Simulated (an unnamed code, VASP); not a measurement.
# AsP: VASP beside the unnamed code, part 2 of 2

Wanted: the spread between two codes on one cell, functional and k mesh. The cell is taken from a series of runs on this material, whose earlier steps may have relaxed, scaled, displaced or heated it; both programs get it as it stands.

VASP 6.6.1 and the unnamed code.

So far: Set-up; VASP: G0W0 gap, PBE.

## Step 3: unnamed code: G0W0 gap, PBE

Level of this step: the unnamed code beside VASP: G0W0 on Kohn-Sham DFT, plane waves, PBE (unnamed code).

The unnamed code runs on its PAW soft_1 files.

The same cell, functional and mesh now go to the unnamed code, which takes its cutoff from its data sets.

Contents of input.yaml:

```yaml
crystal:
  lattice:
    - [3.4291732804, 0.0, 0.0]
    - [-1.7145866402, 2.9697511748, 0.0]
    - [0.0, 0.0, 34.6]
  atoms:
    - { symbol: P, position: [0.3333333333, 0.6666666667, 0.4559943005] }
    - { symbol: As, position: [0.6666666667, 0.3333333333, 0.4177698964] }
    - { symbol: P, position: [0.3333333333, 0.6666666667, 0.5822301036] }
    - { symbol: As, position: [0.6666666667, 0.3333333333, 0.5440144437] }
  periodic: [true, true, false]
kpoints:
  mp_grid: { grid: [6, 6, 1] }
hamiltonian:
  xc: pbe
  pseudopotentials: { kind: paw, paw: { folder: soft_1 } }
scf:
  occupations: { method: fixed }
gw:
  n_empty_bands: 210
  ecut_chi: 41
  qp_bands: [v2, c2]
  qp_kpoints: band_edges
  screening: { model: contour_deformation }
```

The run is started by

```console
$ dft run input.yaml --threads 4 --pin off --max-ram 17510MiB --backend cpu --events-out ev --progress --plain --runs-dir out
```

Numbers of over 12 decimals in the logs are rounded to 6 here.

The log of the run:

```text
Engine: dft, aarch64-unknown-linux-gnu
Pseudopotentials: kind: paw
Pseudopotential: P, paw, valence charge 5, recommended cutoff 420 eV (normal), soft_1/P.paw
Pseudopotential: As, paw, valence charge 15, recommended cutoff 420 eV (normal), soft_1/As.paw
Functional definition: PBE
  parameter kappa = 0.804
  parameter beta = 0.066725
  exchange = pbe_x(kappa = kappa, mu = beta*pi^2/3)
  correlation = pbe_c(beta = beta)
Crystal: 4 atoms, lattice volume = 352.359 Å³
Basis set: ecut = 420 eV, 6859 PW (Γ)
Bands: 24, of which v1, the nominal top of the filled ones, is band 20 counted from 1 (19 counted from 0)
Symmetry: 6 space group operations
Space group: P3m1 (ITA 156), of the structure as read, at distance tolerance 7.1e-5 Å
k-points: 7 of 36 (time reversal used)
Non-local potential: P, projectors of the file, l = 0: 2, l = 1: 2, l = 2: 1
Non-local potential: As, projectors of the file, l = 0: 2, l = 1: 2, l = 2: 3, l = 3: 1
PAW form: soft (Blöchl's): semilocal exchange-correlation on the pseudo side does not see the compensation charge
PAW one-centre angular grid: P, 110 points (default); XC on 64 Gauss nodes
PAW one-centre angular grid: As, 590 points (default); XC on 64 Gauss nodes
Initial density: superposition of atomic densities (neutral atoms: chi_scale 0, normalization atom)
Initial wavefunctions: pseudopotential atomic-orbital guess
Functional: x = pbe(κ = 0.804, μ = 0.219515), c = pbe(β = 0.066725)
iter 1 solved again at ethr=3.07e-3 eV; its pass at ethr=3.10e-3 eV (dr2=1.23e0 eV) is discarded
SCF iter   1: F=—  HF=-11223.532144 eV  |F-HF|=—  |Δ(HF+E_count)|=         —  Δρ=1.66e-2  dr2=1.23e0  ethr=3.07e-3  ⟨swp⟩=1.6  Hψ=1069  notcnv=0  defer=10
preconditioner: auto → Resta (q_TF=auto, 1.898 Å⁻¹)  ε∞=2.1  [insulator: Δε(μ)=0.972 eV  Ē_g=8.628 eV  n_scr=20 (ndim 8)  ℏωp=8.8 eV  f_vac=0.714  ε∞_Penn≈2.1  vacuum switching on, ρ_ref=5.4e-3 e/Å³]
SCF iter   2: F=—  HF=-11223.484836 eV  |F-HF|=—  |Δ(HF+E_count)|=   4.73e-2  Δρ=9.50e-3  dr2=1.54e0  ethr=3.07e-3  ⟨swp⟩=4.0  Hψ=446  notcnv=0  defer=14
SCF iter   3: F=—  HF=-11223.394031 eV  |F-HF|=—  |Δ(HF+E_count)|=   9.08e-2  Δρ=6.86e-3  dr2=5.90e-1  ethr=3.07e-3  ⟨swp⟩=3.9  Hψ=306  notcnv=0  defer=14
SCF iter   4: F=—  HF=-11223.342415 eV  |F-HF|=—  |Δ(HF+E_count)|=   5.16e-2  Δρ=3.29e-3  dr2=1.40e-1  ethr=1.47e-3  ⟨swp⟩=2.0  Hψ=262  notcnv=0  defer=14
SCF iter   5: F=—  HF=-11223.330391 eV  |F-HF|=—  |Δ(HF+E_count)|=   1.20e-2  Δρ=8.60e-4  dr2=1.05e-2  ethr=3.50e-4  ⟨swp⟩=3.0  Hψ=233  notcnv=0  defer=14
SCF iter   6: F=—  HF=-11223.330565 eV  |F-HF|=—  |Δ(HF+E_count)|=   1.74e-4  Δρ=3.49e-4  dr2=4.57e-4  ethr=2.62e-5  ⟨swp⟩=3.7  Hψ=290  notcnv=0  defer=14
SCF iter   7: F=—  HF=-11223.330644 eV  |F-HF|=—  |Δ(HF+E_count)|=   7.85e-5  Δρ=1.16e-4  dr2=1.33e-4  ethr=1.14e-6  ⟨swp⟩=3.4  Hψ=376  notcnv=0  defer=14
SCF iter   8: F=—  HF=-11223.330655 eV  |F-HF|=—  |Δ(HF+E_count)|=   1.19e-5  Δρ=4.35e-5  dr2=2.45e-5  ethr=3.33e-7  ⟨swp⟩=2.0  Hψ=218  notcnv=0  defer=14
SCF iter   9: F=—  HF=-11223.330656 eV  |F-HF|=—  |Δ(HF+E_count)|=   6.94e-7  Δρ=1.85e-5  dr2=4.42e-6  ethr=6.12e-8  ⟨swp⟩=2.0  Hψ=230  notcnv=0  defer=13
SCF iter  10: F=-11223.330656 eV  HF=-11223.330656 eV  |F-HF|=5.77e-8  |Δ(HF+E_count)|=   8.79e-8  Δρ=3.50e-6  dr2=5.86e-8  ethr=2.50e-10  ⟨swp⟩=13.3  Hψ=1086  notcnv=0
SCF 1 converged in 10 iterations: F = -11223.330656 eV  dr2 = 5.86e-8
  greatest PAW one-centre occupation: 0.999 electrons in one spin orbital (limit 2), on the As atom at site 3 (counted from 0), in its partial waves of l = 2
NSCF: frozen V_eff on 7 k-points
G₀W₀ screening: q 1/7
[... further progress lines ...]
SCF converged after 10 iterations
Free energy (F): -11223.330656 eV
Harris-Foulkes:  -11223.330656 eV  (|F-HF|=5.77e-8)
Internal energy: -11223.330656 eV  (E = F + TS)
E sigma→0 (E₀):  -11223.330656 eV
Fermi energy:    -5.149525 eV
--- Per-component energies (eV) ---
  E_band       = -1035.099731
  E_kinetic    = 327.781800
  E_local      = -90007.095562  (includes V_loc(G=0)·N_el)
  E_nonlocal   = -719.865761
  E_hartree    = 44935.515062
  E_xc         = -284.348244
  E_vxc        = -266.399963  (∫ρ·V_xc dr)
  E_paw        = -5143.488556  (= ΣΔE_a)
  E_vpaw       = -240.552040  (= ΣTr[D̂ρ^β])
  E_aug_tail   = -0.000012  (compensation charges beyond the density's cutoff)
  E_ewald      = 39668.170618
  E_smearing   = -0.000000  (= −TS)
  E_closure    = 0.000000  (closes the sum)
  Σ components = -11223.330656   (vs F -11223.330656, Δ=0.00e0)
--- Band table (eV; the first three rows and the last of 7) ---
  k-point 0: bands = [... 16 lower, -5.9507, -5.5575, -5.5575, -5.2027, -3.0742, -2.4642, -2.1794, -2.1794]
  k-point 1: bands = [... 16 lower, -6.7024, -6.6818, -6.2856, -5.1495, -3.3342, -2.8362, -1.4578, -1.1364]
  k-point 2: bands = [... 16 lower, -7.6299, -7.2316, -6.5649, -6.1752, -4.3214, -3.4178, -2.0139, -1.1520]
  k-point 6: bands = [... 16 lower, -8.1700, -8.1478, -7.3104, -7.2151, -4.2905, -3.1717, -1.4733, -1.3133]
--- G₀W₀: contour deformation, 7 samples at zero and on the imaginary axis and 2 off it, 36 q-points, 210 empty bands' worth ---
  eigenvalues of the whole cell's RPA ε∞ on this k-mesh (on a slab, of 1 + 4πα/V) = 1.2181, 4.7859, 4.7859; static W/v taken at q = 0 is 0.398801
  gw.qp_kpoints: band_edges: 6 of 7 stored k-points solved, in 1 pass; an edge of the gap read off the rows below is read off those points alone
    valence top: of the k-points left out ik 5 came nearest to being solved in a further pass, in band 20 (counted from 1, as in the quasiparticle table): it holds the edge there only if its correction is more favourable than any solved in that band by at least 1.381 eV; those differ by 0.083 eV
    conduction bottom: of the k-points left out ik 5 came nearest to being solved in a further pass, in band 21 (counted from 1, as in the quasiparticle table): it holds the edge there only if its correction is more favourable than any solved in that band by at least 1.038 eV; those differ by 0.438 eV
    ik  band        ε_KS         Σx   Σc(E_QP)       V_xc       Z   E_QP_lin       E_QP  E_QP is
     0    19     -5.5575   -16.5229     1.4711   -15.0603  0.7465    -5.5491    -5.5491  root
     0    20     -5.2027   -14.2831     1.3362   -12.7462  0.7402    -5.4043    -5.4035  root
     0    21     -3.0742   -10.0734    -3.6753   -14.6316  0.7606    -2.1674    -2.1913  root
     0    22     -2.4642   -10.0703    -3.8107   -14.7792  0.7539    -1.5415    -1.5659  root
     1    19     -6.2856   -16.3768     1.6757   -14.6533  0.7380    -6.3337    -6.3332  root
     1    20     -5.1495   -14.9470     1.3989   -13.3925  0.7396    -5.3056    -5.3051  root
     1    21     -3.3342    -9.0970    -3.4664   -13.2881  0.7451    -2.5968    -2.6094  root
     1    22     -2.8362    -8.9399    -3.5555   -13.2198  0.7437    -2.0987    -2.1118  root
     2    19     -6.5649   -15.4020     1.8296   -13.3728  0.7246    -6.7659    -6.7645  root
     2    20     -6.1752   -15.2572     1.7474   -13.3218  0.7231    -6.3651    -6.3632  root
     2    21     -4.3214    -8.4966    -3.1214   -12.1716  0.7580    -3.7615    -3.7678  root
     2    22     -3.4178    -8.5599    -3.3647   -12.5372  0.7501    -2.7937    -2.8053  root
     3    19     -7.5910   -16.5679     2.2173   -14.2143  0.7239    -7.7277    -7.7273  root
     3    20     -6.9087   -15.4158     2.0365   -13.1551  0.7109    -7.1330    -7.1330  root
     3    21     -3.9902    -8.3214    -3.3530   -12.2500  0.7562    -3.4089    -3.4146  root
     3    22     -3.6318    -8.2352    -3.3944   -12.2183  0.7533    -3.0376    -3.0431  root
     4    19     -6.3848   -14.9624     1.8793   -12.8242  0.7225    -6.6456    -6.6437  root
     4    20     -5.5941   -15.5064     1.5827   -13.7824  0.7327    -5.7360    -5.7354  root
     4    21     -2.8145    -8.8848    -3.4130   -12.9582  0.7410    -2.1432    -2.1540  root
     4    22     -2.3475    -8.6209    -3.6446   -12.9473  0.7423    -1.6445    -1.6658  root
     6    19     -7.3104   -16.1604     2.1781   -13.7934  0.7310    -7.4983    -7.4992  root
     6    20     -7.2151   -16.0682     2.3634   -13.5143  0.6923    -7.4021    -7.4057  root
     6    21     -4.2905    -7.2973    -3.1124   -10.8541  0.7550    -3.8421    -3.8461  root
     6    22     -3.1717    -7.5897    -3.4851   -11.6337  0.7389    -2.6025    -2.6128  root
```

Wall time 70 s (4 threads of Arm Neoverse V1, shared host); peak memory 2 GiB.

The column dr2 measures how far the density is from self-consistency, as an energy; F and HF (Harris–Foulkes) agree once it is small.

## Step 4: Side by side

Known differences besides the potentials themselves: fixed occupations in the unnamed code, narrow Gaussian smearing in VASP; the unnamed code cuts the interaction across the vacuum, VASP repeats the sheet without a dipole correction; the data sets hold 40 valence electrons in the unnamed code (on its PAW soft_1 files) and 20 in VASP; the cutoff is 420 eV in the unnamed code and 300 eV in VASP; VASP leaves aspherical gradient terms in its spheres out (LASPH is not set), the unnamed code keeps them; the unnamed code integrates over frequency by contour deformation, VASP on a grid of NOMEGA points; the unnamed code's G0W0 levels solve the quasiparticle equation, VASP's are linearised. Total energies have different zeros and are not compared.

The two programs side by side:

| quantity | unnamed code | VASP | difference |
| --- | --- | --- | --- |
| G0W0 gap on the mesh (eV) | 1.46 | 1.61 | -0.16 |
| Kohn-Sham gap under it (eV) | 0.83 | 0.82 | +0.01 |

Where the cell holds vacuum, a pressure given here is an average over it and none of the material.

## Step 5: Summary of results

| Quantity | Value |
| --- | --- |
| difference in G0W0 gap on the mesh (G0W0 gap, PBE) | -0.16 eV |

The difference in G0W0 gap on the mesh is -0.16 eV (G0W0 gap, PBE). The data sets hold unlike numbers of valence electrons (40 in the unnamed code and 20 in VASP), so part of the differences may come from the potentials. What causes the difference of the G0W0 gap, PBE pair stays open here. How closely two codes agree says nothing of how well the functional describes the real material.

[Lines on the potential files, build, host, timing and source positions are cut from VASP's logs without a mark.]

[Logs are printed without paths, hosts, clocks, repeated set-up lines and the standing remarks that a program may print on its own settings, such as how far it seeks lower states.]

[Hosts, paths, dates, database ids (printed as entryN), source tags and the programs' standing remarks are cut or masked in the printed files.]

[VASP runs that did not converge can be left out without a line of their own.]
